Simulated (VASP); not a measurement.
Method: PBE GGA, VASP's PBE PAW potentials (set 64) (plane waves; VASP).

VASP ran on this input.

INCAR:
```
SYSTEM = K
PREC = Accurate; ENCUT = 400; LREAL = .FALSE.
LASPH = .TRUE.; ICHARG = 11
EDIFF = 1E-7; NELM = 100; ALGO = Normal
ISMEAR = 0; SIGMA = 0.05
GGA = PE
LWAVE = .FALSE.; LCHARG = .FALSE.; LORBIT = 11
```

POSCAR:
```
K
1.0
 -2.6400000000   2.6400000000   2.6400000000
  2.6400000000  -2.6400000000   2.6400000000
  2.6400000000   2.6400000000  -2.6400000000
K
1
Cartesian
  0.0000000000   0.0000000000   0.0000000000
```

### KPOINTS
```
k-points along high-symmetry lines
15
Line-mode
Reciprocal
  0.000000   0.000000   0.000000 ! GAMMA
  0.500000  -0.500000   0.500000 ! H

  0.500000  -0.500000   0.500000 ! H
  0.000000  -0.000000   0.500000 ! N

  0.000000  -0.000000   0.500000 ! N
  0.000000   0.000000   0.000000 ! GAMMA

  0.000000   0.000000   0.000000 ! GAMMA
  0.250000   0.250000   0.250000 ! P

  0.250000   0.250000   0.250000 ! P
  0.500000  -0.500000   0.500000 ! H

  0.250000   0.250000   0.250000 ! P
  0.000000  -0.000000   0.500000 ! N
```

POTCAR, in this order: K_sv (PBE.64 set). Program: vasp_std. Read from the step before: CHGCAR.

Output of the run:

OSZICAR:
```
       N       E                     dE             d eps       ncg     rms          rms(c)
DAV:   1     0.371047613312E+02    0.37105E+02   -0.33233E+03  1448   0.706E+02
DAV:   2    -0.141927346191E+00   -0.37247E+02   -0.37080E+02  1472   0.192E+02
DAV:   3    -0.113657269525E+01   -0.99465E+00   -0.98872E+00  2352   0.286E+01
DAV:   4    -0.115301726346E+01   -0.16445E-01   -0.16441E-01  2088   0.299E+00
DAV:   5    -0.115322004513E+01   -0.20278E-03   -0.20278E-03  2400   0.200E-01
DAV:   6    -0.115322045301E+01   -0.40788E-06   -0.40791E-06  2208   0.112E-02
DAV:   7    -0.115322045615E+01   -0.31372E-08   -0.31473E-08  2456   0.700E-04
   1 F= -.11532205E+01 E0= -.11526693E+01  d E =-.110225E-02
```

OUTCAR:
```
 val. band max:        0.3984139484   @ k =   0.0536   0.0536   0.4464

 cond. band min:       0.4543840904   @ k =   0.0714   0.0714   0.4286



 k-point     1 :       0.0000    0.0000    0.0000
  band No.  band energies     occupation
      1     -32.2543      2.00000
      2     -15.7034      2.00000
      3     -15.7034      2.00000
      4     -15.7034      2.00000
      5      -2.2765      2.00000
      6       4.1724      0.00000
      7       4.1724      0.00000
      8       4.1724      0.00000

 k-point     2 :       0.0357   -0.0357    0.0357
  band No.  band energies     occupation
      1     -32.2542      2.00000
      2     -15.7045      2.00000
      3     -15.7039      2.00000
      4     -15.7039      2.00000
      5      -2.2446      2.00000
      6       4.1351      0.00000
      7       4.1351      0.00000
      8       4.1915      0.00000

 k-point     3 :       0.0714   -0.0714    0.0714
  band No.  band energies     occupation
      1     -32.2539      2.00000
      2     -15.7078      2.00000
      3     -15.7056      2.00000
      4     -15.7056      2.00000
      5      -2.1497      2.00000
      6       4.0342      0.00000
      7       4.0343      0.00000
      8       4.2484      0.00000

 k-point     4 :       0.1071   -0.1071    0.1071
  band No.  band energies     occupation
      1     -32.2534      2.00000
      2     -15.7128      2.00000
      3     -15.7084      2.00000
      4     -15.7084      2.00000
      5      -1.9931      2.00000
      6       3.8962      0.00000
      7       3.9032      0.00000
      8       4.2996      0.00000

 k-point     5 :       0.1429   -0.1429    0.1429
  band No.  band energies     occupation
      1     -32.2528      2.00000
      2     -15.7190      2.00000
      3     -15.7121      2.00000
      4     -15.7121      2.00000
      5      -1.7774      2.00000
      6       3.7475      0.00000
      7       3.7475      0.00000
      8       3.8825      0.00000
...
```

The density is held fixed in this step, so its total energy and stress have no physical meaning.

The system is K in the bcc structure, a metal. The "val. band max" and "cond. band min" lines don't show a gap: they are neighbouring k-points on the path, between which band 5 crosses the level that this run gets by filling the path's k-points alone. That isn't the crystal's Fermi level, which must be taken from a self-consistent run on a uniform mesh. The cell was not relaxed at this level.
